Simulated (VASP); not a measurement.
Given:

Space group Fm-3m (No. 225); a = b = c = 5.1693 Å, α = β = γ = 90.00°

```csv
atom,site,symmetry,x,y,z
Sr,4a,m-3m,0.0000,0.0000,0.0000
O,4b,m-3m,0.5000,0.5000,0.5000
```
(The calculation used a cell of 2 atoms; values per cell refer to that cell.)

Computed with r2SCAN meta-GGA, VASP's PBE PAW potentials (set 64) (plane waves; VASP). Run with 600 eV cut-off, 8×8×8 Γ-centred mesh, Gaussian smearing of 0.050 eV, potentials Sr_sv O.

Each relaxation starts from this cell; other phases were not tried.

**Question.** The cell is relaxed at 10 GPa. What happens?

**Answer.** The volume per atom goes from 17.27 to 15.81 Å³ (-8.4 %), and the cell becomes a = b = c = 5.0200 Å, α = β = γ = 90.00°, space group Fm-3m. The gap on the mesh goes from 3.75 to 3.69 eV.

**Question.** The cell is relaxed at 30 GPa. What happens?

**Answer.** The volume per atom goes from 17.27 to 14.09 Å³ (-18.4 %), and the cell becomes a = b = c = 4.8303 Å, α = β = γ = 90.00°, space group Fm-3m. The gap on the mesh goes from 3.75 to 3.44 eV.

Failed runs are left out, and for metals the shear rows, which the mesh's noise covers.

The compound is SrO in the rock salt structure.
